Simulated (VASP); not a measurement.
Wanted: the native input for a VASP 6.6.1 run.

```
Task                   : single point
Functional             : PBE
Dispersion             : D3(BJ)
Potentials or basis    : VASP PAW PBE potentials, release 64 (Hf_pv, Te)
Cutoff                 : 520 eV
k mesh                 : 9 × 9 × 1
Occupations            : gaussian, width 0.1 eV
Spin                   : no spin polarisation
Dipole correction      : yes
Further INCAR settings : ALGO = Fast; EDIFF = 1e-06; NBANDS = 31
```

The structure of HfTe2 lies in POSCAR:

```
HfTe2
1.0
    3.9048264397      0.0000000000      0.0000000000
   -1.9524132199      3.3816788942      0.0000000000
    0.0000000000      0.0000000000     24.6799807685
Hf Te
2 4
Direct
    0.0000000000      0.0000000000      0.2550648338
   -0.3333333333      0.8333333333      0.5638167107
    0.3333333333      0.6666666667      0.3277956519
    0.6666666667      0.3333333333      0.1823340157
    0.0000000000      1.5000000000      0.6365475288
    0.3333333333      1.1666666667      0.4910858926
```

The cell was built by a generator and needn't be a form met in nature.

The cell isn't the ideal one: upper layer slid by (0/6, 3/6) of the cell.

These files were run (other wordings do the same):

INCAR

```
PREC     = Accurate       # precision mode
ENCUT    = 520            # plane-wave cutoff, eV
EDIFF    = 1E-6           # SCF threshold, eV
ISMEAR   = 0              # smearing method
SIGMA    = 0.1            # smearing width, eV
LREAL    = False          # projectors in reciprocal space
LASPH    = True           # aspherical terms in the spheres
NELM     = 100            # most SCF steps
ALGO     = Fast           # electronic algorithm
ISIF     = 2              # what is computed and relaxed
LWAVE    = False          # write WAVECAR
LCHARG   = True           # write CHGCAR
LDIPOL   = True         
IDIPOL   = 3            
DIPOL    = 0.5 0.5 0.409
GGA      = PE             # functional
IVDW     = 12             # dispersion correction
LELF     = True           # ELF
LVHAR    = True         
LVACPOTAV= True         
NBANDS   = 31             # bands
```

KPOINTS

```
regular mesh
0
Gamma
  9 9 1
```

Potentials or basis: VASP PAW PBE potentials, release 64 (Hf_pv, Te).

Launch:

```sh
$ cat potpaw_PBE.64/Hf_pv/POTCAR potpaw_PBE.64/Te/POTCAR > POTCAR
$ mpirun -np 1 vasp_std > vasp.out
```

It gave:

| Item | Value |
| --- | --- |
| Largest force | 0.056 eV/Å |
| Band gap on the k mesh | none (metal or under the smearing width) |
| Dispersion energy per atom | -0.345 eV |
| Work function of the upper face | 4.75 eV |
| Work function of the lower face | 4.75 eV |

Run time: 4.6 min on 1 thread of Intel(R) Xeon(R) 6975P-C (Granite Rapids) (shared host), peak memory 0.56 GiB.
